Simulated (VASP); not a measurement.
# B14As11 in VASP: further runs

Runs on B14As11. Level: PBE. Tasks: single point.

Everything below comes from runs of VASP 6.6.1. Logs are shortened: lines on timing, memory, paths and dates and some standing lists are left out, and cuts for length are marked.

## 1. The cell of the first run

The cell holds a disordered packing, 25 atoms: a = 7.179 Å, b = 7.266 Å, c = 7.633 Å, α = 89.75°, β = 89.30°, γ = 92.49°.

## 2. Single point, PBE

Input file INCAR:

```
SYSTEM = B14As11
PREC = Accurate
ENCUT = 520
EDIFF = 1E-7
ISMEAR = -1
SIGMA = 0.3447
LREAL = Auto
LASPH = .True.
NELM = 100
ALGO = Normal
ISIF = 2
LWAVE = .False.
LCHARG = .False.
GGA = PE
NBANDS = 66
ISYM = 0
```

Input file KPOINTS:

```
Automatic mesh
0
Gamma
  1 1 1
  0.25 0.25 0.25
```

Input file POSCAR:

```
B14As11
1.0
    7.1768880000     -0.1572900000      0.0453350000
   -0.1572900000      7.2646500000      0.0165920000
    0.0453350000      0.0165920000      7.6326130000
B As
14 11
Direct
    0.6834090892      0.6997121907      0.2293424315
    0.7540902227      0.1517978841      0.8549513370
    0.8877223584      0.1479719673      1.0349745174
    1.0507725770      0.0596282931      0.2929929596
    0.8898383154     -0.0418611452      1.2377794787
    0.4666538216      0.9235490534      1.0081574584
    0.5186081589      0.9906665806      0.7728967471
    0.6165440110      0.8475317399      0.8809518746
    0.3576270635      0.4513352325      0.6038852517
    0.4207611200      0.4835273275      0.9501396323
    0.4513834486      0.7332171478      0.1097004384
    0.7512356479      0.9575659083      0.3939657098
    0.6445558850      1.0282603681      0.0195583299
    0.6316981630      0.6184546294      0.8994322868
    0.8409174710      0.7505286424      0.5593061295
    0.1350002613      0.6164708694      0.9694485071
    0.7715911212      0.4387155117      0.1230065967
    0.2428486718      0.9356534326      0.5876300939
    0.6577053393      0.1441084828      0.6199242488
    0.1212237838      0.0322536080      1.0201974301
    0.5281399283      0.2167989594      0.1838578280
    0.2343866193      0.2962954596      0.7988705766
    0.4512280238      0.7307545193      0.3947587672
    0.7933384473      0.4666435567      0.7852031082
    0.2834601673      0.2212987321      0.4419367974
```

Potentials or basis: VASP PAW PBE potentials, release 64 (B, As).

The run is started by

```sh
cat potpaw_PBE.64/B/POTCAR potpaw_PBE.64/As/POTCAR > POTCAR
mpirun -np 1 vasp_std > vasp.out
```

OUTCAR:

```text
SYSTEM = B14As11
   PREC = Accurate
   ENCUT = 520
   EDIFF = 1E-7
   ISMEAR = -1
   LREAL = Auto
   LASPH = .True.
   NELM = 100
   ISIF = 2
   GGA = PE
   ISYM = 0

 ion  position               nearest neighbor table
   1  0.683  0.700  0.229-  11 1.93  23 2.10  17 2.18
   2  0.754  0.152  0.855-   3 1.69  13 1.71  19 1.93   7 2.12  24 2.35
   3  0.888  0.148  0.035-   2 1.69  20 1.91  13 1.92   5 2.07  17 2.40
   4  0.051  0.060  0.293-   5 1.41  20 2.15  25 2.31
   5  0.890  0.958  0.238-   4 1.41  12 1.54   3 2.07  20 2.38
   6  0.467  0.924  0.008-  13 1.46   8 1.56  11 1.58   7 1.89
   7  0.519  0.991  0.773-   8 1.53  19 1.86   6 1.89  13 2.11   2 2.12  18 2.47
   8  0.617  0.848  0.881-   7 1.53   6 1.56  14 1.68  13 1.70
   9  0.358  0.451  0.604-  22 2.03  25 2.14
  10  0.421  0.484  0.950-  14 1.80  22 2.21  16 2.31
  11  0.451  0.733  0.110-   6 1.58   1 1.93  23 2.18
  12  0.751  0.958  0.394-   5 1.54  15 2.09  19 2.31
  13  0.645  0.028  0.020-   6 1.46   8 1.70   2 1.71   3 1.92  21 2.06   7 2.11
  14  0.632  0.618  0.899-   8 1.68  10 1.80  24 1.85  17 2.40
  15  0.841  0.751  0.559-  12 2.09  24 2.69
  16  0.135  0.616  0.969-  10 2.31  22 2.79
  17  0.772  0.439  0.123-   1 2.18  21 2.37   3 2.40  14 2.40  24 2.59
  18  0.243  0.936  0.588-  25 2.36   7 2.47  23 2.60
  19  0.658  0.144  0.620-   7 1.86   2 1.93  12 2.31  24 2.81
  20  0.121  0.032  0.020-   3 1.91   4 2.15   5 2.38  22 2.65
  21  0.528  0.217  0.184-  13 2.06  17 2.37  25 2.62
  22  0.234  0.296  0.799-   9 2.03  10 2.21  20 2.65  16 2.79  25 2.80
  23  0.451  0.731  0.395-   1 2.10  11 2.18  18 2.60
  24  0.793  0.467  0.785-  14 1.85   2 2.35  17 2.59  15 2.69  19 2.81
  25  0.283  0.221  0.442-   9 2.14   4 2.31  18 2.36  21 2.62  22 2.80

IMPORTANT INFORMATION: All symmetrisations will be switched off!
NOSYMM: (Re-)initialisation of all symmetry stuff for point group C_1.

----------------------------------------------------------------------------------------

                                     Primitive cell

  volume of cell :     397.7400

  direct lattice vectors                    reciprocal lattice vectors
     7.176888000 -0.157290000  0.045335000     0.139407623  0.003020279 -0.000834597
    -0.157290000  7.264650000  0.016592000     0.003020279  0.137718999 -0.000317317
     0.045335000  0.016592000  7.632613000    -0.000834597 -0.000317317  0.131022377

  length of vectors
     7.178754542  7.266371520  7.632765669     0.139442834  0.137752479  0.131025420

  position of ions in fractional coordinates (direct lattice)
     0.683409089  0.699712191  0.229342432
     0.754090223  0.151797884  0.854951337
     0.887722358  0.147971967  0.034974517
     0.050772577  0.059628293  0.292992960
[... 105 lines left out ...]
   POTIM  = 0.5000    time-step for ionic-motion
   TEBEG  =    0.0;   TEEND  =   0.0 temperature during run
   PSTRESS=    0.0 pullay stress
   NELECT =      97.0000    total number of electrons
   NUPDOWN=      -1.0000    fix difference up-down
   EMIN   =  10.00;   EMAX   =-10.00  energy-range for DOS
   EFERMI =   0.00;   METHOD = LEGACY
   ISMEAR =    -1;   SIGMA  =   0.34  broadening in eV -4-tet -1-fermi 0-gaus
   EFERMI_NEDOS =   21; number of points for ismear=-14 and -15
   IALGO  =     38    algorithm
   IMIX   =      4    mixing-type and parameters
     AMIX     =   0.40;   BMIX     =  1.00
     AMIX_MAG =   1.60;   BMIX_MAG =  1.00
  volume/ion in A,a.u.               =      15.91       107.36
  Fermi-wavevector in a.u.,A,eV,Ry     =   1.022819  1.932849 14.233867  1.046160
  Thomas-Fermi vector in A             =   2.156520
   LORBIT       =      0    0 simple, 1 ext, 2 COOP (PROOUT), +10 PAW based schemes
   GGA     = PE    functional components
   LHFCALC =     F    Hartree Fock is set to
   AEXX    =    0.0000 exact exchange contribution
   IVDW    =     0    specifies the selected vdW correction
   LEPSILON=     F    determine dielectric tensor
   LRPA    =     F    only Hartree local field effects (RPA)
 non-spin polarized calculation
  energy-cutoff  :      520.00
  volume of cell :      397.74
 maximum number of plane-waves:     10709
 NGX is ok and might be reduce to    54
   NGX = 27   NGY = 27   NGZ = 29

 number of electron      97.0000001 magnetization

 Free energy of the ion-electron system (eV)
  ---------------------------------------------------
  ext. energy  EPLUGINS =         0.00000000
  ---------------------------------------------------
  free energy    TOTEN  =      -119.34008749 eV

  energy without entropy =     -115.63776850  energy(sigma->0) =     -117.48892800

 E-fermi :   4.0361     XC(G=0):  -9.6462

 val. band max:        3.9777076903   @ k =   0.2500   0.2500   0.2500
 cond. band min:       4.2604635009   @ k =   0.2500   0.2500   0.2500
 fundamental gap:      0.2827558106
 Fermi energy:         4.0361145145

 k-point     1 :       0.2500    0.2500    0.2500
  band No.  band energies     occupation
      1     -10.9688      2.00000
      2      -9.9453      2.00000
      3      -9.7340      2.00000
      4      -9.1830      2.00000
      5      -8.9137      2.00000
      6      -8.5845      2.00000
[... 52 lines left out ...]
     59       5.9986      0.00671
     60       6.3567      0.00238
 [bands above 60 left out]

------------------------ aborting loop because EDIFF is reached ----------------------------------------

  FORCE on cell =-STRESS in cart. coord.  units (eV):
  Direction    XX          YY          ZZ          XY          YZ          ZX
  --------------------------------------------------------------------------------------
  -------------------------------------------------------------------------------------
  Total       21.1727903     11.2784333     12.5981719     -0.4786281     -5.3652884    -11.0569382
  in kB       85.2882923     45.4318160     50.7479908     -1.9280112    -21.6124697    -44.5395891
  external PRESSURE =      60.4893664 kB  Pullay stress =       0.0000000 kB

 VOLUME and BASIS-vectors are now :
 -----------------------------------------------------------------------------
  energy-cutoff  :      520.00
  volume of cell :      397.74
      direct lattice vectors                 reciprocal lattice vectors
     7.176888000 -0.157290000  0.045335000     0.139407623  0.003020279 -0.000834597
    -0.157290000  7.264650000  0.016592000     0.003020279  0.137718999 -0.000317317
     0.045335000  0.016592000  7.632613000    -0.000834597 -0.000317317  0.131022377

 POSITION                                       TOTAL-FORCE (eV/Angst)
 -----------------------------------------------------------------------------------
      4.80509      4.97948      1.79307         0.459272      0.736280      0.054495
      5.42690      0.99833      6.56222         1.226973      0.845628      1.349711
      6.34940      0.93591      0.30965        -2.407316     -0.081034      0.201508
      0.36829      0.43005      2.23959         6.169893      4.018729      1.764173
      6.24634      6.82453      1.87112        -5.530810     -3.325492     -4.411073
      3.20423      6.63600      0.09874        -6.442129     -0.104495      0.329654
[... 17 lines left out ...]
      5.65590      3.27825      6.03686         2.371853     -1.568617     -2.033628
      2.01959      1.57040      3.38966        -1.149542      0.462736     -1.811533
 -----------------------------------------------------------------------------------
    total drift:                               -0.015320     -0.021975     -0.016736

  FREE ENERGIE OF THE ION-ELECTRON SYSTEM (eV)
  ---------------------------------------------------
  free  energy   TOTEN  =      -119.3400874923 eV

  energy  without entropy=     -115.6377685038  energy(sigma->0) =     -117.48892800
```

stdout:

```text
POSCAR found type information on POSCAR B As
 POSCAR found :  2 types and      25 ions
 scaLAPACK will be used
 LDA part: xc-table for (Slater+PW92), standard interpolation
 POSCAR, INCAR and KPOINTS ok, starting setup
 FFT: planning ... GRIDC
 FFT: planning ... GRID_SOFT
 FFT: planning ... GRID
 WAVECAR not read
 entering main loop
```

It took 1.8 min on 1 thread of Intel Xeon 8259CL, shared host; peak memory 0.39 GiB.

What came out:

```
Free energy            : -119.3401 eV
Pressure               : 6.0 GPa
Largest force          : 7.817 eV/Å
Band gap on the k mesh : zero (an odd number of electrons rules out a gap without spin polarisation)
```

Forces in eV/Å, atoms in the order of the input:
```
B    0.459  0.736  0.054
B    1.227  0.846  1.350
B   -2.407 -0.081  0.202
B    6.170  4.019  1.764
B   -5.531 -3.325 -4.411
B   -6.442 -0.104  0.330
B   -3.326  0.180  0.932
B    2.910 -4.255 -0.385
B    0.243 -0.128 -0.969
B   -0.239  0.714  0.743
B    0.223 -2.592  0.190
B   -1.606 -0.971  2.415
B    5.381  4.168  0.382
B   -3.190  0.949  2.086
As   0.432  0.183 -0.316
As   1.024 -0.349 -0.018
As   2.017  1.052  0.820
As  -0.292 -0.981  1.114
As   1.148  1.770 -3.859
As   1.955 -1.427  0.060
As  -1.244 -0.010  0.005
As   0.313  1.648  1.047
As  -0.447 -0.937  0.309
As   2.372 -1.569 -2.034
As  -1.150  0.463 -1.812
```

Levels at points of the mesh, in eV from the Fermi level:
```csv
k point,band 47,band 48,band 49,band 50,band 51,band 52
"(0.25, 0.25, 0.25)",-0.45,-0.18,-0.06,0.22,0.41,0.65
```

Caveat: the k points lie up to 0.88 Å⁻¹ apart, too coarse for converged energies and pressures of a metal; the atoms stand as in a frame of molecular dynamics; so wide a smearing shifts energies and pressures.

## 3. Single point, PBE

Input file INCAR:

```
SYSTEM = B14As11
ALGO = Normal ; EDIFF = 1E-7
ENCUT = 520 ; GGA = PE
ISIF = 2 ; ISMEAR = -1
ISYM = 0 ; LASPH = .TRUE.
LCHARG = .FALSE. ; LREAL = Auto
LWAVE = .FALSE. ; NBANDS = 66
NELM = 80 ; PREC = Accurate
SIGMA = 0.2482
```

KPOINTS is that of step 2.

Input file POSCAR:

```
B14As11
1.0
    7.1768880000     -0.1572900000      0.0453350000
   -0.1572900000      7.2646500000      0.0165920000
    0.0453350000      0.0165920000      7.6326130000
B As
14 11
Direct
    0.6599449713      0.7622540069      0.0902346387
    0.8712764446      0.2240575288      0.8709947851
    0.8896045918      0.1834375510      0.0800567486
    0.0141056444      0.0660523911      0.2303022018
    0.8084516832      0.9216422294      0.2592902267
    0.3859584860      0.8650716757      0.0545119087
    0.3775084778      0.9508369008      0.8446249492
    0.6056305985      0.9027230695      0.8583949895
    0.4716681921      0.4205694118      0.5707637522
    0.4714480133      0.4391357887      1.0490146380
    0.4021020575      0.6637567576      0.0210404551
    0.7288022121      0.9348707589      0.4718202503
    0.6769228218      0.0148862476      0.0752659294
    0.6450381676      0.5946387952      0.9423414953
    0.8571416841      0.7500923035      0.6073266063
    0.1377202158      0.5803759162      0.9481143426
    0.7678080696      0.4353483449      0.1376071499
    0.2719645510      0.9219341515      0.6019389108
    0.6724240907      0.1488217329      0.6249869348
    0.0850408121      0.0032960163     -0.0058664068
    0.5115630127      0.2480502090      0.1905011615
    0.2644720660      0.3168557587      0.8254956577
    0.5075425880      0.7369274813      0.4364842625
    0.7942355439      0.4680768361      0.7483679574
    0.2091823943      0.2125147662      0.4595529305
```

Potentials or basis: VASP PAW PBE potentials, release 64 (B, As).

The run is started by

```sh
cat potpaw_PBE.64/B/POTCAR potpaw_PBE.64/As/POTCAR > POTCAR
mpirun -np 1 vasp_std > vasp.out
```

It took 2 min on 1 thread of Intel Xeon 8259CL, shared host; peak memory 0.39 GiB.

The run converged. Its results:

```
Free energy            : -121.8921 eV
Pressure               : 2.6 GPa
Largest force          : 6.620 eV/Å
Band gap on the k mesh : zero (an odd number of electrons rules out a gap without spin polarisation)
```

Forces on the atoms (eV/Å):
```
B   -0.143  3.543 -0.023
B   -0.290 -0.274 -0.675
B   -2.277 -0.041  0.274
B   -0.629  0.322  2.060
B   -0.126  0.718 -0.736
B    0.729  3.981 -0.385
B    0.868 -0.287 -0.542
B    0.140  0.493  2.152
B   -0.279 -0.548  0.495
B   -1.853  3.434 -4.281
B    2.041 -4.121  0.766
B    0.140 -0.476 -1.956
B    0.079 -0.988 -0.785
B   -1.364 -0.678  0.711
As   1.663  1.965  0.199
As  -0.919  0.675  0.583
As   3.297  1.680  1.477
As  -1.363 -0.769 -0.155
As  -0.387  0.379  1.246
As   1.989 -1.490 -2.263
As  -1.755 -5.060  3.891
As   1.428 -0.665 -1.052
As  -0.457 -1.025  0.171
As  -0.420 -0.380 -0.252
As  -0.110 -0.388 -0.919
```

Stress tensor (GPa, compression positive):
```
 0.57 -0.52 -2.98
-0.52  5.58 -1.19
-2.98 -1.19  1.68
```

Levels at points of the mesh, in eV from the Fermi level:
| k point | band 47 | band 48 | band 49 | band 50 | band 51 | band 52 |
| --- | --- | --- | --- | --- | --- | --- |
| (0.25, 0.25, 0.25) | -0.43 | -0.16 | -0.01 | 0.29 | 0.35 | 0.63 |

Caveat: the k points lie up to 0.88 Å⁻¹ apart, too coarse for converged energies and pressures of a metal; the atoms stand as in a frame of molecular dynamics.

(Continued in part 2 of 2.)
